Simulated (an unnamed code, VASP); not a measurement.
**Al (Al wire of staggered 3-rings) in two plane-wave programs**

Aim: how closely do two programs agree when they are given the same cell, functional and k mesh? Of the first pair: The structure shown is the start of the unnamed-code relaxation below; VASP solves that cell, so the two are compared at the walk's first step.

Main program and level: unnamed code; plane waves, with VASP 6.6.1 beside it; PBE.

## 1. The structure

The cell holds 6 atoms: 6 Al. Its edges and angles: a = 10.033 Å, b = 9.600 Å, c = 4.685 Å, α = 90.0°, β = 90.0°, γ = 90.0°. Vacuum lies along a and b. The structure's axis is c.

## 2. The unnamed code: relaxation, PBE

The unnamed code runs on its default PAW (the set named soft_2) files.

The two programs are compared at the cell with which this relaxation starts, whose forces are those of its first step.

File input.yaml:

```yaml
crystal:
  lattice:
    - [10.033, 0.0, 0.0]
    - [0.0, 9.6, 0.0]
    - [0.0, 0.0, 4.6850066894]
  atoms:
    - { symbol: Al, position: [0.419432704, 0.645789288, 0.0] }
    - { symbol: Al, position: [0.419432704, 0.354166667, 0.0] }
    - { symbol: Al, position: [0.661085743, 0.499977978, 0.0] }
    - { symbol: Al, position: [0.33888169, 0.499977978, 0.5] }
    - { symbol: Al, position: [0.58053473, 0.645789288, 0.5] }
    - { symbol: Al, position: [0.58053473, 0.354166667, 0.5] }
kpoints:
  mp_grid: { grid: [1, 1, 18] }
scf:
  occupations: { method: fermi_dirac, width: 0.05 }
hamiltonian:
  xc: pbe
relax:
  cell: { fix: [a, b, alpha, beta, gamma] }
  max_steps: 60
```

Launch:

```
dft run input.yaml --threads 4 --pin off --max-ram 16384MiB --backend cpu --events-out ev --progress --plain --runs-dir out
```

Numbers of over 12 decimals in the logs are rounded to 6 here.

Output:

```text
Engine: dft, aarch64-unknown-linux-gnu
Pseudopotentials: kind: paw
Pseudopotential: Al, paw, valence charge 3, recommended cutoff 420 eV (normal), Al.paw
Functional definition: PBE
  parameter kappa = 0.804
  parameter beta = 0.066725
  exchange = pbe_x(kappa = kappa, mu = beta*pi^2/3)
  correlation = pbe_c(beta = beta)
Crystal: 6 atoms, lattice volume = 451.245 Å³
Basis set: ecut = 420 eV, 8795 PW (Γ), exchange–correlation on 144×144×64 points (8 copies of the dense FFT grid, shifted against one another)
Bands: 15, of which v1, the nominal top of the filled ones, is band 9 counted from 1 (8 counted from 0)
Symmetry: 8 space group operations
Space group: Pmma (ITA 51), of the structure as read, at distance tolerance 7.7e-5 Å
k-points: 10 of 18
Non-local potential: Al, projectors of the file, l = 0: 2, l = 1: 2, l = 2: 1
PAW form: soft (Blöchl's): semilocal exchange-correlation on the pseudo side does not see the compensation charge
PAW one-centre angular grid: Al, 110 points (default); XC on 64 Gauss nodes
Initial density: superposition of atomic densities (neutral atoms: chi_scale 0, normalization atom), corrected by the library's trained network
Initial wavefunctions: pseudopotential atomic-orbital guess
Functional: x = pbe(κ = 0.804, μ = 0.219515), c = pbe(β = 0.066725)
SCF iter   1: F=—  HF=-3220.038030 eV  |F-HF|=—  |Δ(HF+E_count)|=         —  Δρ=1.27e-3  dr2=1.56e-2  ethr=1.77e-3  ⟨swp⟩=9.3  Hψ=1171  notcnv=0
preconditioner: auto → LDOS  [insulator: Δε(μ)=0.209 eV  Ē_g=5.066 eV  σ=0.050 eV  W_gap=0.78  n_scr=30 (ndim 8)  ℏωp=7.4 eV  f_vac=0.424  D(μ)=1.47/eV (n_scr^D=4)  ε∞_Penn≈3.1  β→1.0]
SCF iter   2: F=—  HF=-3220.039018 eV  |F-HF|=—  |Δ(HF+E_count)|=   9.88e-4  Δρ=4.49e-4  dr2=2.81e-3  ethr=8.64e-5  ⟨swp⟩=2.0  Hψ=376  notcnv=0  defer=4
SCF iter   3: F=—  HF=-3220.038897 eV  |F-HF|=—  |Δ(HF+E_count)|=   1.21e-4  Δρ=1.49e-4  dr2=3.80e-4  ethr=1.56e-5  ⟨swp⟩=2.2  Hψ=233  notcnv=0  defer=4
SCF iter   4: F=—  HF=-3220.038865 eV  |F-HF|=—  |Δ(HF+E_count)|=   3.27e-5  Δρ=3.27e-5  dr2=1.22e-5  ethr=2.11e-6  ⟨swp⟩=2.2  Hψ=222  notcnv=0  defer=4
SCF iter   5: F=—  HF=-3220.038953 eV  |F-HF|=—  |Δ(HF+E_count)|=   8.87e-5  Δρ=6.19e-6  dr2=5.33e-7  ethr=6.77e-8  ⟨swp⟩=2.2  Hψ=248  notcnv=0  defer=4
SCF iter   6: F=-3220.038953 eV  HF=-3220.038953 eV  |F-HF|=3.17e-10  |Δ(HF+E_count)|=   9.71e-8  Δρ=6.69e-7  dr2=4.60e-9  ethr=5.56e-10  ⟨swp⟩=5.1  Hψ=564  notcnv=0
SCF 1 converged in 6 iterations: F = -3220.038953 eV  dr2 = 4.60e-9
  greatest PAW one-centre occupation: 0.497 electrons in one spin orbital (limit 2), on the Al atom at site 5 (counted from 0), in its partial waves of l = 0
relax step   1: F+E_penalty+E_count = -3220.03895343 eV  Δ(F+E_penalty+E_count) = +0.000e0 eV  max|allowed force component| = 4.769e-2 eV/Å  Δτ_max = 0.0000 Å  P = -1.232 GPa  Ω = 451.245 Å³  fix = [a, b, alpha, beta, gamma]  reactions: a -0.248, b -0.278 GPa  (6 SCF iters, dr2 threshold 1.00e-7 eV, accepted)
[...]
relax step   2: F+E_penalty+E_count = -3220.32679595 eV  Δ(F+E_penalty+E_count) = -2.878e-1 eV  max|allowed force component| = 3.876e-2 eV/Å  Δτ_max = 0.0104 Å  P = -0.612 GPa  Ω = 429.221 Å³  energy of the carried Pulay correction = +1.767e-3 eV  fix = [a, b, alpha, beta, gamma]  reactions: a -0.235, b -0.311 GPa  (6 SCF iters, dr2 threshold 6.00e-7 eV, accepted)
[...]
relax step   5: F+E_penalty+E_count = -3220.40403563 eV  Δ(F+E_penalty+E_count) = -9.758e-3 eV  max|allowed force component| = 9.147e-3 eV/Å  Δτ_max = 0.0242 Å  P = -0.106 GPa  Ω = 413.156 Å³  energy of the carried Pulay correction = +3.113e-3 eV  fix = [a, b, alpha, beta, gamma]  reactions: a -0.188, b -0.242 GPa  (8 SCF iters, accepted)
[...]
relax step   6: F+E_penalty+E_count = -3220.40372971 eV  Δ(F+E_penalty+E_count) = +3.059e-4 eV  max|allowed force component| = 3.110e-2 eV/Å  Δτ_max = 0.0133 Å  P = -0.128 GPa  Ω = 414.487 Å³  energy of the carried Pulay correction = +2.999e-3 eV  fix = [a, b, alpha, beta, gamma]  (6 SCF iters, dr2 threshold 3.03e-8 eV, rejected (line search))
[...]
relax step   7: F+E_penalty+E_count = -3220.40436421 eV  Δ(F+E_penalty+E_count) = -3.286e-4 eV  max|allowed force component| = 3.761e-3 eV/Å  Δτ_max = 0.0029 Å  P = -0.135 GPa  Ω = 413.892 Å³  energy of the carried Pulay correction = +3.050e-3 eV  fix = [a, b, alpha, beta, gamma]  reactions: a -0.182, b -0.248 GPa  (7 SCF iters, accepted)
[...]
relax step   8: F+E_penalty+E_count = -3220.40295397 eV  Δ(F+E_penalty+E_count) = +1.410e-3 eV  max|allowed force component| = 3.780e-3 eV/Å  Δτ_max = 0.0000 Å  P = -0.142 GPa  Ω = 413.892 Å³  fix = [a, b, alpha, beta, gamma]  reactions: a -0.187, b -0.253 GPa  stress off target by 1.32e-2 GPa on what of the cell is left free  SCF on the basis re-selected at this cell (its energy is not comparable with the rows above)  (5 SCF iters)
basis re-selected at this cell: Δ(F+E_penalty+E_count) = +1.410e-3 eV, ΔP = -0.007 GPa vs the last step (what re-selecting the basis moved, of the pressure what is left beyond the Pulay correction that the steps carried, after the strain that the cell walked since its last selection, with what the two solves' SCF thresholds leave and, on support functions, any second-order correction that the steps lacked; it is no measure of the basis error at this ecutwfc). The dense FFT grid was sized anew with the basis: this SCF ran on 72×72×30 points, the steps before it on 72×72×32, so part of this shift can come from that change (see relax.cell in the input reference). [rest of the remark cut]
SCF converged after 5 iterations
Free energy (F): -3220.402954 eV
Harris-Foulkes:  -3220.402954 eV  (|F-HF|=1.82e-12)
Internal energy: -3220.365702 eV  (E = F + TS)
E sigma→0 (E₀):  -3220.384328 eV
Entropy (-TS):   -0.037252 eV (-6.209 meV/atom)
Fermi energy:    -1.208228 eV
--- Per-component energies (eV) ---
  E_band       = -84.481265
  E_kinetic    = 120.411410
  E_local      = -765.155043  (includes V_loc(G=0)·N_el)
  E_nonlocal   = 66.364626
  E_hartree    = 337.781324
  E_xc         = -228.061693
  E_vxc        = -159.525189  (∫ρ·V_xc dr)
  E_paw        = -2804.065947  (= ΣΔE_a)
  E_vpaw       = -22.139638  (= ΣTr[D̂ρ^β])
  E_aug_tail   = -0.000012  (compensation charges beyond the density's cutoff)
  E_ewald      = 52.359634
  E_smearing   = -0.037252  (= −TS)
  E_closure    = -0.000000  (closes the sum)
  Σ components = -3220.402954   (vs F -3220.402954, Δ=0.00e0)
--- Forces (eV/Å), atoms counted from 1 ---
  atom   1  Al     0.00377968    -0.00086562     0.00000000
  atom   2  Al     0.00377968     0.00086562     0.00000000
  atom   3  Al    -0.00369667     0.00000000     0.00000000
  atom   4  Al     0.00369667     0.00000000     0.00000000
  atom   5  Al    -0.00377968    -0.00086562     0.00000000
  atom   6  Al    -0.00377968     0.00086562     0.00000000
  max |Σ_I F_I| component: 0.00e0 eV/Å
--- Stress (GPa, compression-positive) ---
       -0.186935       0.000000       0.000000
        0.000000      -0.253076       0.000000
        0.000000       0.000000       0.013158
  P = ⅓ Tr σ = -0.1423 GPa (-1.423 kbar)
--- Relaxed structure (7 steps of the walk, 5 accepted, 1 SCFs on fresh bases) ---
  F+E_penalty+E_count = -3220.40295397 eV   max|allowed force component| = 3.780e-3 eV/Å   (the final SCF, on the basis selected at the relaxed cell)
  cell:  # Å, volume = 413.8923 Å³
    - [10.033, 0.0, 0.0]
    - [0.0, 9.6, 0.0]
    - [0.0, 0.0, 4.297198]
  atoms:
    - { symbol: Al, position: [0.418532, 0.648345, 0.0] }
    - { symbol: Al, position: [0.418532, 0.351611, 0.0] }
    - { symbol: Al, position: [0.663899, 0.499978, 0.0] }
    - { symbol: Al, position: [0.336069, 0.499978, 0.5] }
    - { symbol: Al, position: [0.581436, 0.648345, 0.5] }
    - { symbol: Al, position: [0.581436, 0.351611, 0.5] }
```

Wall time 10 s (4 threads of Arm Neoverse V1, shared host); peak memory 0.64 GiB.

## 3. VASP: single point, PBE, start cell, pair 1

The same cell, functional, mesh and smearing now go to VASP, with its own data sets.

Lines of VASP's logs that name or quote its potential files are left out.

File INCAR:

```
SYSTEM = Al
PREC = Accurate
ENCUT = 400
EDIFF = 1E-06
NELM = 120
ISMEAR = -1
SIGMA = 0.05
LREAL = .FALSE.
ALGO = Normal
GGA = PE
NBANDS = 15
LORBIT = 11
LWAVE = .FALSE.
LCHARG = .FALSE.
ISIF = 2
LASPH = .TRUE.
GGA_COMPAT = .FALSE.
KPAR = 2
```

File POSCAR:

```
Al
1.0
   10.0330000000      0.0000000000      0.0000000000
    0.0000000000      9.6000000000      0.0000000000
    0.0000000000      0.0000000000      4.6850070000
Al
6
Direct
    0.4194326722      0.6457892708      0.0000000000
    0.4194326722      0.3541666667      0.0000000000
    0.6610857171      0.4999780208      0.0000000000
    0.3388816904      0.4999780208      0.4999998933
    0.5805347354      0.6457892708      0.4999998933
    0.5805347354      0.3541666667      0.4999998933
```

File KPOINTS:

```
Automatic mesh
0
Gamma
1 1 18
0 0 0
```

PAW data sets: Al (PBE family, release 64).

Launch:

```
mpirun -np 2 vasp_std
```

Output:

```text
[banner, memory and clock lines left out]
running    2 mpi-ranks, on    1 nodes
 distrk:  each k-point on    1 cores,    2 groups
 distr:  one band on    1 cores,    1 groups

 POSCAR found type information on POSCAR Al
 POSCAR found :  1 types and       6 ions
 LDA part: xc-table for (Slater+PW92), standard interpolation
 POSCAR, INCAR and KPOINTS ok, starting setup
 FFT: planning ... GRIDC
 FFT: planning ... GRID_SOFT
 FFT: planning ... GRID
 WAVECAR not read
 entering main loop
       N       E                     dE             d eps       ncg     rms          rms(c)
DAV:   1     0.446402548276E+02    0.44640E+02   -0.43656E+03   300   0.647E+02
DAV:   2    -0.156660305577E+02   -0.60306E+02   -0.57487E+02   398   0.103E+02
DAV:   3    -0.188514285426E+02   -0.31854E+01   -0.31483E+01   391   0.268E+01
DAV:   4    -0.189614847781E+02   -0.11006E+00   -0.11000E+00   477   0.622E+00
DAV:   5    -0.189654754931E+02   -0.39907E-02   -0.39906E-02   539   0.107E+00    0.363E+00
DAV:   6    -0.177063336711E+02    0.12591E+01   -0.21787E+00   335   0.535E+00    0.160E+00
DAV:   7    -0.175177450169E+02    0.18859E+00   -0.10336E+00   419   0.370E+00    0.612E-01
DAV:   8    -0.175040010816E+02    0.13744E-01   -0.17711E-01   370   0.198E+00    0.299E-01
DAV:   9    -0.174899607476E+02    0.14040E-01   -0.38712E-02   409   0.816E-01    0.164E-01
DAV:  10    -0.174922330733E+02   -0.22723E-02   -0.21901E-02   363   0.573E-01    0.658E-02
DAV:  11    -0.174941834225E+02   -0.19503E-02   -0.20822E-03   436   0.266E-01    0.520E-02
DAV:  12    -0.174969571189E+02   -0.27737E-02   -0.13579E-03   343   0.209E-01    0.303E-02
DAV:  13    -0.174971214424E+02   -0.16432E-03   -0.29911E-04   426   0.860E-02    0.130E-02
DAV:  14    -0.174974112095E+02   -0.28977E-03   -0.16041E-04   343   0.676E-02    0.720E-03
DAV:  15    -0.174974246680E+02   -0.13459E-04   -0.20912E-05   480   0.274E-02    0.472E-03
DAV:  16    -0.174974241488E+02    0.51922E-06   -0.14384E-06   380   0.653E-03
   1 F= -.17497424E+02 E0= -.17489051E+02  d E =-.167461E-01
```

Hardware: 2 MPI ranks of AMD EPYC 7R43 (Zen 3), shared host.

[end of part 1 of 2]

[Lines on the potential files, build, host, timing and source positions are cut from VASP's logs without a mark.]

[Logs are printed without paths, hosts, clocks, repeated set-up lines and the standing remarks that a program may print on its own settings, such as how far it seeks lower states.]

[Hosts, paths, dates, database ids (printed as entryN), source tags and the programs' standing remarks are cut or masked in the printed files.]

[VASP runs that did not converge can be left out without a line of their own.]
